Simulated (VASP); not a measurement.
## NdSe (space group Fm-3m): computed properties

All values below come from PBEsol GGA, VASP's PBE PAW potentials (set 64) (plane waves; VASP 6.6.1).

For NdSe, the space group is Fm-3m (225) and the cell comes out as a = 5.8959 Å, b = 5.8959 Å, c = 5.8959 Å, α = 90.00°, β = 90.00°, γ = 90.00°. The volume per atom comes out as 25.62 Å³/atom, the band gap (over mesh and band path) is none (metal, semimetal or under 0.01 eV) and the Hill bulk modulus is 82.9 GPa. The Hill shear modulus is 280 kbar, the Poisson's ratio is 0.348 and the density comes out as 7.23 g/cm³. The optical Γ-point spectrum comes out as 186 (×3) cm⁻¹ and the C11 comes out as 203 GPa. The C12 is 22.7 GPa and the C44 comes out as 9.2 GPa.

```
CELL_PARAMETERS angstrom
      0.00000     2.94794     2.94794
      2.94794     0.00000     2.94794
      2.94794     2.94794     0.00000
ATOMIC_POSITIONS crystal
  Nd 0.00000 0.00000 0.00000
  Se 0.50000 0.50000 0.50000
```

The 4f electrons are frozen in the core of the lanthanide potential, so 4f levels, which can set the real gap, and their magnetism are missing. Finite-difference elastic constants of metals are sensitive to mesh and smearing; shear constants can be off by tens of GPa.

The structure comes from a measured NdSe entry (Fm-3m) of the Crystallography Open Database, whose conditions weren't checked. It was relaxed first, which changed the volume by +6 %. The filed cell looks too small for NdSe, so this change is no measure of PBEsol's error. Symmetry was kept, so distortions that lower it aren't found. The electron count is odd and the run is not spin-polarised, which forces a metal.
